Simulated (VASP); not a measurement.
# TePd (Pm-3m) in VASP: further runs

The runs below take TePd through single point, with PBE.

Program: VASP 6.6.1. These are calculated values, not measurements. Logs are shortened: lines on timing, memory, paths and dates and some standing lists are left out, and cuts for length are marked.

### Step 1. The cell of the first run

The structure is cubic, space group Pm-3m (No. 221). The conventional cell has a = 3.557 Å, b = 3.557 Å, c = 3.557 Å, α = 90.00°, β = 90.00°, γ = 90.00°. Pd (site symmetry m-3m) has 8 Te at 3.08 Å and 6 Pd at 3.56 Å within 4.1 Å. Within 4.1 Å of Te (site symmetry m-3m) lie 8 Pd at 3.08 Å and 6 Te at 3.56 Å.

### Step 2. Single point, PBE

File INCAR:

```
PREC = Accurate
ENCUT = 500
EDIFF = 1E-6
ISMEAR = -1
SIGMA = 0.05
LREAL = False
LASPH = True
NELM = 120
ALGO = Normal
ISIF = 2
LWAVE = False
LCHARG = False
GGA = PE
NBANDS = 15
GGA_COMPAT = False
```

File KPOINTS:

```
Automatic mesh
0
Gamma
  7 7 7
```

File POSCAR:

```
TePd
1.0
    3.5569683798      0.0000000000      0.0000000000
    0.0000000000      3.5569683798      0.0000000000
    0.0000000000      0.0000000000      3.5569683798
Pd Te
1 1
Direct
    0.0000000000      0.0000000000      0.0000000000
    0.5000000000      0.5000000000      0.5000000000
```

Potentials or basis: VASP PAW PBE potentials, release 64 (Pd, Te).

The run is started by

```
$ cat potpaw_PBE.64/Pd/POTCAR potpaw_PBE.64/Te/POTCAR > POTCAR
$ mpirun -np 1 vasp_std > vasp.out
```

OUTCAR:

```text
PREC = Accurate
   ENCUT = 500
   EDIFF = 1E-6
   ISMEAR = -1
   LREAL = False
   LASPH = True
   NELM = 120
   ISIF = 2
   GGA = PE

 ion  position               nearest neighbor table
   1  0.000  0.000  0.000-   2 3.08   2 3.08   2 3.08   2 3.08   2 3.08   2 3.08   2 3.08   2 3.08

   2  0.500  0.500  0.500-   1 3.08   1 3.08   1 3.08   1 3.08   1 3.08   1 3.08   1 3.08   1 3.08

  LATTYP: Found a simple cubic cell.
 ALAT       =     3.5569683798

  Lattice vectors:

 A1 = (   3.5569683798,   0.0000000000,   0.0000000000)
 A2 = (   0.0000000000,   3.5569683798,   0.0000000000)
 A3 = (   0.0000000000,   0.0000000000,   3.5569683798)

Analysis of symmetry for initial positions (statically):
=====================================================================
 Subroutine PRICEL returns:
 Original cell was already a primitive cell.

 Routine SETGRP: Setting up the symmetry group for a
 simple cubic supercell.

 Subroutine GETGRP returns: Found 48 space group operations
 (whereof 48 operations were pure point group operations)
 out of a pool of 48 trial point group operations.

The static configuration has the point symmetry O_h .

Analysis of symmetry for dynamics (positions and initial velocities):
=====================================================================
 Subroutine PRICEL returns:
 Original cell was already a primitive cell.

 Routine SETGRP: Setting up the symmetry group for a
 simple cubic supercell.

 Subroutine GETGRP returns: Found 48 space group operations
 (whereof 48 operations were pure point group operations)
 out of a pool of 48 trial point group operations.

The dynamic configuration has the point symmetry O_h .

 Subroutine INISYM returns: Found 48 space group operations
 (whereof 48 operations are pure point group operations),
 and found     1 'primitive' translations

----------------------------------------------------------------------------------------

                                     Primitive cell

  volume of cell :      45.0028

  direct lattice vectors                    reciprocal lattice vectors
     3.556968380  0.000000000  0.000000000     0.281138288  0.000000000  0.000000000
     0.000000000  3.556968380  0.000000000     0.000000000  0.281138288  0.000000000
     0.000000000  0.000000000  3.556968380     0.000000000  0.000000000  0.281138288

  length of vectors
     3.556968380  3.556968380  3.556968380     0.281138288  0.281138288  0.281138288

  position of ions in fractional coordinates (direct lattice)
     0.000000000  0.000000000  0.000000000
     0.500000000  0.500000000  0.500000000

  ion indices of the primitive-cell ions
   primitive index   ion index
                 1           1
                 2           2

----------------------------------------------------------------------------------------

 KPOINTS: Automatic mesh

Automatic generation of k-mesh.
 Grid dimensions read from file:
 generate k-points for:    7    7    7

 Generating k-lattice:

  Cartesian coordinates                     Fractional coordinates (reciprocal lattice)
     0.040162613  0.000000000  0.000000000     0.142857143  0.000000000  0.000000000
     0.000000000  0.040162613  0.000000000     0.000000000  0.142857143  0.000000000
     0.000000000  0.000000000  0.040162613     0.000000000  0.000000000  0.142857143

  Length of vectors
     0.040162613  0.040162613  0.040162613

  Shift w.r.t. Gamma in fractional coordinates (k-lattice)
     0.000000000  0.000000000  0.000000000

 Subroutine IBZKPT returns following result:
 ===========================================

 Found     20 irreducible k-points:

 Following reciprocal coordinates:
            Coordinates               Weight
  0.000000  0.000000  0.000000      1.000000
  0.142857  0.000000  0.000000      6.000000
  0.285714  0.000000  0.000000      6.000000
  0.428571  0.000000  0.000000      6.000000
  0.142857  0.142857  0.000000     12.000000
  0.285714  0.142857  0.000000     24.000000
[... 12 lines left out ...]
  0.428571  0.428571  0.285714     24.000000
  0.428571  0.428571  0.428571      8.000000
   k-points           NKPTS =     20   k-points in BZ     NKDIM =     20   number of bands    NBANDS=     15
   number of dos      NEDOS =    301   number of ions     NIONS =      2
   total plane-waves  NPLWV =  21952
   dimension x,y,z NGX =    28 NGY =   28 NGZ =   28
   dimension x,y,z NGXF=    56 NGYF=   56 NGZF=   56
   ions per type =               1   1
   NGX,Y,Z   is equivalent  to a cutoff of  13.09, 13.09, 13.09 a.u.
   NGXF,Y,Z  is equivalent  to a cutoff of  26.17, 26.17, 26.17 a.u.
 SYSTEM =  unknown system
   PREC   = accura    normal or accurate (medium, high low for compatibility)
   ISTART =      0    job   : 0-new  1-cont  2-samecut
   ICHARG =      2    charge: 1-file 2-atom 10-const
   ISPIN  =      1    spin polarized calculation?
   LNONCOLLINEAR =      F non collinear calculations
   LSORBIT =      F    spin-orbit coupling
   LASPH  =      T    aspherical Exc in radial PAW
   ENCUT  =  500.0 eV  36.75 Ry    6.06 a.u.   6.49  6.49  6.49*2*pi/ulx,y,z
   NELM   =    120;   NELMIN=  2; NELMDL= -5     # of ELM steps
   EDIFF  = 0.1E-05   stopping-criterion for ELM
   LREAL  =      F    real-space projection
   EDIFFG = 0.1E-04   stopping-criterion for IOM
   NSW    =      0    number of steps for IOM
   IBRION =     -1    ionic relax: 0-MD 1-quasi-New 2-CG
   NFREE  =      0    steps in history (QN), initial steepest desc. (CG)
   ISIF   =      2    stress and relaxation
   ISYM   =      2    0-nonsym 1-usesym 2-fastsym
   POTIM  = 0.5000    time-step for ionic-motion
   TEBEG  =    0.0;   TEEND  =   0.0 temperature during run
   PSTRESS=    0.0 pullay stress
   NELECT =      16.0000    total number of electrons
   NUPDOWN=      -1.0000    fix difference up-down
   EMIN   =  10.00;   EMAX   =-10.00  energy-range for DOS
   EFERMI =   0.00;   METHOD = LEGACY
   ISMEAR =    -1;   SIGMA  =   0.05  broadening in eV -4-tet -1-fermi 0-gaus
   EFERMI_NEDOS =   21; number of points for ismear=-14 and -15
   IALGO  =     38    algorithm
   IMIX   =      4    mixing-type and parameters
     AMIX     =   0.40;   BMIX     =  1.00
     AMIX_MAG =   1.60;   BMIX_MAG =  1.00
  volume/ion in A,a.u.               =      22.50       151.85
  Fermi-wavevector in a.u.,A,eV,Ry     =   1.159760  2.191629 18.300427  1.345043
  Thomas-Fermi vector in A             =   2.296349
   LORBIT       =      0    0 simple, 1 ext, 2 COOP (PROOUT), +10 PAW based schemes
   GGA     = PE    functional components
   LHFCALC =     F    Hartree Fock is set to
   AEXX    =    0.0000 exact exchange contribution
   IVDW    =     0    specifies the selected vdW correction
   LEPSILON=     F    determine dielectric tensor
   LRPA    =     F    only Hartree local field effects (RPA)
 non-spin polarized calculation
  energy-cutoff  :      500.00
  volume of cell :       45.00
 maximum number of plane-waves:      1189
 NGX is ok and might be reduce to    28
   NGX = 13   NGY = 13   NGZ = 13

 number of electron      15.9999996 magnetization

 Free energy of the ion-electron system (eV)
  ---------------------------------------------------
  ext. energy  EPLUGINS =         0.00000000
  ---------------------------------------------------
  free energy    TOTEN  =        -8.47721507 eV

  energy without entropy =       -8.46635586  energy(sigma->0) =       -8.47178547

 E-fermi :   8.5135     XC(G=0): -10.9767

 val. band max:        8.5107950418   @ k =   0.4286   0.4286   0.4286
 cond. band min:       8.6180001829   @ k =   0.2857   0.1429   0.1429
 fundamental gap:      0.1072051411
 Fermi energy:         8.5134996958

 k-point     1 :       0.0000    0.0000    0.0000
  band No.  band energies     occupation
      1      -4.7985      2.00000
      2       5.1672      2.00000
      3       5.1672      2.00000
      4       6.2637      2.00000
      5       6.2637      2.00000
      6       6.2637      2.00000
      7       7.5597      2.00000
      8       7.5597      2.00000
      9       7.5597      2.00000
     10      10.0465      0.00000
     11      14.7180      0.00000
     12      14.7180      0.00000
     13      21.2835      0.00000
     14      21.2835      0.00000
     15      21.2835      0.00000

 k-point     2 :       0.1429    0.0000    0.0000
  band No.  band energies     occupation
      1      -4.6203      2.00000
      2       4.7952      2.00000
      3       5.2088      2.00000
      4       5.9063      2.00000
      5       5.9063      2.00000
      6       6.2710      2.00000
      7       6.5971      2.00000
      8       8.1187      1.99926
      9       8.1187      1.99926
     10      11.0798      0.00000
     11      14.6361      0.00000
     12      15.6880      0.00000
     13      19.4374      0.00000
     14      19.4374      0.00000
     15      19.9543      0.00000

 k-point     3 :       0.2857    0.0000    0.0000
  band No.  band energies     occupation
      1      -4.1495      2.00000
      2       3.2384      2.00000
      3       5.3055      2.00000
      4       5.4420      2.00000
      5       5.4420      2.00000
      6       6.2876      2.00000
      7       6.5103      2.00000
      8       9.1401      0.00001
      9       9.1401      0.00001
     10      12.0648      0.00000
     11      14.4367      0.00000
     12      16.7843      0.00000
     13      17.1890      0.00000
     14      17.1890      0.00000
     15      19.3632      0.00000
[... 271 lines left out ...]
 k-point    19 :       0.4286    0.4286    0.2857
  band No.  band energies     occupation
      1      -2.2758      2.00000
      2       3.3527      2.00000
      3       3.3618      2.00000
      4       4.5660      2.00000
      5       6.1086      2.00000
      6       6.5840      2.00000
      7       6.7660      2.00000
      8       7.3821      2.00000
      9       8.8287      0.00365
     10      10.0493      0.00000
     11      12.5388      0.00000
     12      12.8842      0.00000
     13      15.6895      0.00000
     14      21.0267      0.00000
     15      23.7575      0.00000

 k-point    20 :       0.4286    0.4286    0.4286
  band No.  band energies     occupation
      1      -1.8223      2.00000
      2       3.2106      2.00000
      3       3.2106      2.00000
      4       3.5138      2.00000
      5       6.6573      2.00000
      6       6.6573      2.00000
      7       7.6699      2.00000
      8       8.5108      1.02704
      9       8.5108      1.02704
     10      10.7056      0.00000
     11      10.9764      0.00000
     12      10.9764      0.00000
     13      13.6261      0.00000
     14      24.3246      0.00000
     15      24.3246      0.00000

------------------------ aborting loop because EDIFF is reached ----------------------------------------

  FORCE on cell =-STRESS in cart. coord.  units (eV):
  Direction    XX          YY          ZZ          XY          YZ          ZX
  --------------------------------------------------------------------------------------
  -------------------------------------------------------------------------------------
  Total       -2.1062599     -2.1062599     -2.1062599     -0.0000000      0.0000000      0.0000000
  in kB      -74.9864031    -74.9864031    -74.9864031     -0.0000000      0.0000000      0.0000000
  external PRESSURE =     -74.9864031 kB  Pullay stress =       0.0000000 kB

 VOLUME and BASIS-vectors are now :
 -----------------------------------------------------------------------------
  energy-cutoff  :      500.00
  volume of cell :       45.00
      direct lattice vectors                 reciprocal lattice vectors
     3.556968380  0.000000000  0.000000000     0.281138288  0.000000000  0.000000000
     0.000000000  3.556968380  0.000000000     0.000000000  0.281138288  0.000000000
     0.000000000  0.000000000  3.556968380     0.000000000  0.000000000  0.281138288

 POSITION                                       TOTAL-FORCE (eV/Angst)
 -----------------------------------------------------------------------------------
      0.00000      0.00000      0.00000         0.000000      0.000000      0.000000
      1.77848      1.77848      1.77848         0.000000      0.000000      0.000000
 -----------------------------------------------------------------------------------
    total drift:                               -0.000000      0.000000     -0.000000

  FREE ENERGIE OF THE ION-ELECTRON SYSTEM (eV)
  ---------------------------------------------------
  free  energy   TOTEN  =        -8.4772150717 eV

  energy  without entropy=       -8.4663558586  energy(sigma->0) =       -8.47178547
```

Wall time 25 s (1 thread of Intel Xeon 8259CL, shared host); peak memory 0.16 GiB.

Results:

```yaml
Free_energy: -8.4772 eV
Pressure: -7.5 GPa
Band_gap_on_the_k_mesh: zero (band 8 reaches 10.03 eV, above the bottom of band 9 at 7.56 eV)
```

Levels at points of the mesh, in eV from the Fermi level:
```
           k point  band 4  band 5  band 6  band 7  band 8  band 9  band 10  band 11  band 12  band 13
(0.00, 0.00, 0.00)   -2.25   -2.25   -2.25   -0.95   -0.95   -0.95     1.53     6.20     6.20    12.77
```

Caveat: spin-orbit coupling is left out, which moves the levels of the heavy elements.

### Step 3. Single point, PBE

This run uses another cell than the first one, of 23.46 Å³/atom, 1.043 times its volume.

File INCAR:

```
SYSTEM = TePd
PREC = Accurate ; ENCUT = 500
EDIFF = 1E-6 ; ISMEAR = -1
SIGMA = 0.05 ; LREAL = .False.
LASPH = .True. ; NELM = 120
ALGO = Normal ; ISIF = 2
LWAVE = .False. ; LCHARG = .False.
GGA = PE ; NBANDS = 15
GGA_COMPAT = .False.
```

File KPOINTS:

```
regular mesh
0
Gamma
  7 7 7
  0 0 0
```

File POSCAR:

```
TePd
1.0
    3.6067226332      0.0000000000      0.0000000000
    0.0000000000      3.6067226332      0.0000000000
    0.0000000000      0.0000000000      3.6067226332
Pd Te
1 1
Direct
    0.0000000000      0.0000000000      0.0000000000
    0.5000000000      0.5000000000      0.5000000000
```

Potentials or basis: VASP PAW PBE potentials, release 64 (Pd, Te).

The run is started by

```
$ cat potpaw_PBE.64/Pd/POTCAR potpaw_PBE.64/Te/POTCAR > POTCAR
$ mpirun -np 1 vasp_std > vasp.out
```

OUTCAR:

```text
SYSTEM = TePd
   PREC = Accurate
   ENCUT = 500
   EDIFF = 1E-6
   ISMEAR = -1
   LREAL = .False.
   LASPH = .True.
   NELM = 120
   ISIF = 2
   GGA = PE

 ion  position               nearest neighbor table
   1  0.000  0.000  0.000-   2 3.12   2 3.12   2 3.12   2 3.12   2 3.12   2 3.12   2 3.12   2 3.12

   2  0.500  0.500  0.500-   1 3.12   1 3.12   1 3.12   1 3.12   1 3.12   1 3.12   1 3.12   1 3.12

  LATTYP: Found a simple cubic cell.
 ALAT       =     3.6067226332

  Lattice vectors:

 A1 = (   3.6067226332,   0.0000000000,   0.0000000000)
 A2 = (   0.0000000000,   3.6067226332,   0.0000000000)
 A3 = (   0.0000000000,   0.0000000000,   3.6067226332)

Analysis of symmetry for initial positions (statically):
=====================================================================
 Subroutine PRICEL returns:
 Original cell was already a primitive cell.

 Routine SETGRP: Setting up the symmetry group for a
 simple cubic supercell.

 Subroutine GETGRP returns: Found 48 space group operations
 (whereof 48 operations were pure point group operations)
 out of a pool of 48 trial point group operations.

The static configuration has the point symmetry O_h .

Analysis of symmetry for dynamics (positions and initial velocities):
=====================================================================
 Subroutine PRICEL returns:
 Original cell was already a primitive cell.

 Routine SETGRP: Setting up the symmetry group for a
 simple cubic supercell.

 Subroutine GETGRP returns: Found 48 space group operations
 (whereof 48 operations were pure point group operations)
 out of a pool of 48 trial point group operations.

The dynamic configuration has the point symmetry O_h .

 Subroutine INISYM returns: Found 48 space group operations
 (whereof 48 operations are pure point group operations),
 and found     1 'primitive' translations

----------------------------------------------------------------------------------------
[... 116 lines left out ...]
   IVDW    =     0    specifies the selected vdW correction
   LEPSILON=     F    determine dielectric tensor
   LRPA    =     F    only Hartree local field effects (RPA)
 non-spin polarized calculation
  energy-cutoff  :      500.00
  volume of cell :       46.92
 maximum number of plane-waves:      1213
 NGX is ok and might be reduce to    28
   NGX = 13   NGY = 13   NGZ = 13

 number of electron      16.0000003 magnetization

 Free energy of the ion-electron system (eV)
  ---------------------------------------------------
  ext. energy  EPLUGINS =         0.00000000
  ---------------------------------------------------
  free energy    TOTEN  =        -8.37390950 eV

  energy without entropy =       -8.36212608  energy(sigma->0) =       -8.36801779

 E-fermi :   7.8960     XC(G=0): -10.7676

 val. band max:        7.8792797261   @ k =   0.1429   0.1429   0.0000
 cond. band min:       7.9088868248   @ k =   0.4286   0.4286   0.4286
 fundamental gap:      0.0296070987
 Fermi energy:         7.8959694660

 k-point     1 :       0.0000    0.0000    0.0000
  band No.  band energies     occupation
      1      -5.1078      2.00000
      2       4.7897      2.00000
      3       4.7897      2.00000
      4       5.7950      2.00000
      5       5.7950      2.00000
      6       5.7950      2.00000
      7       7.0026      2.00000
      8       7.0026      2.00000
      9       7.0026      2.00000
     10       9.2512      0.00000
     11      14.0992      0.00000
     12      14.0992      0.00000
     13      20.3132      0.00000
     14      20.3132      0.00000
[... 329 lines left out ...]
      2       2.8963      2.00000
      3       2.8963      2.00000
      4       3.1606      2.00000
      5       6.1652      2.00000
      6       6.1652      2.00000
      7       7.1428      2.00000
      8       7.9089      0.87154
      9       7.9089      0.87154
     10      10.1105      0.00000
     11      10.4537      0.00000
     12      10.4537      0.00000
     13      12.9523      0.00000
     14      23.4251      0.00000
     15      23.4251      0.00000

------------------------ aborting loop because EDIFF is reached ----------------------------------------

  FORCE on cell =-STRESS in cart. coord.  units (eV):
  Direction    XX          YY          ZZ          XY          YZ          ZX
  --------------------------------------------------------------------------------------
  -------------------------------------------------------------------------------------
  Total       -2.8333973     -2.8333973     -2.8333973      0.0000000      0.0000000      0.0000000
  in kB      -96.7564268    -96.7564268    -96.7564268      0.0000000      0.0000000      0.0000000
  external PRESSURE =     -96.7564268 kB  Pullay stress =       0.0000000 kB

 VOLUME and BASIS-vectors are now :
 -----------------------------------------------------------------------------
  energy-cutoff  :      500.00
  volume of cell :       46.92
      direct lattice vectors                 reciprocal lattice vectors
     3.606722633  0.000000000  0.000000000     0.277260023  0.000000000  0.000000000
     0.000000000  3.606722633  0.000000000     0.000000000  0.277260023  0.000000000
     0.000000000  0.000000000  3.606722633     0.000000000  0.000000000  0.277260023

 POSITION                                       TOTAL-FORCE (eV/Angst)
 -----------------------------------------------------------------------------------
      0.00000      0.00000      0.00000         0.000000      0.000000      0.000000
      1.80336      1.80336      1.80336         0.000000      0.000000      0.000000
 -----------------------------------------------------------------------------------
    total drift:                               -0.000000      0.000000     -0.000000

  FREE ENERGIE OF THE ION-ELECTRON SYSTEM (eV)
  ---------------------------------------------------
  free  energy   TOTEN  =        -8.3739094999 eV

  energy  without entropy=       -8.3621260784  energy(sigma->0) =       -8.36801779
```

Wall time 25 s (1 thread of Intel Xeon 8259CL, shared host); peak memory 0.16 GiB.

Results:

```yaml
Free_energy: -8.3739 eV
Pressure: -9.7 GPa
Band_gap_on_the_k_mesh: zero (band 8 reaches 9.31 eV, above the bottom of band 9 at 7.00 eV)
```

Levels at points of the mesh, in eV from the Fermi level:
```
           k point  band 5  band 6  band 7  band 8  band 9  band 10  band 11  band 12
(0.00, 0.00, 0.00)   -2.10   -2.10   -0.89   -0.89   -0.89     1.36     6.20     6.20
```

Caveat: spin-orbit coupling is left out, which moves the levels of the heavy elements.
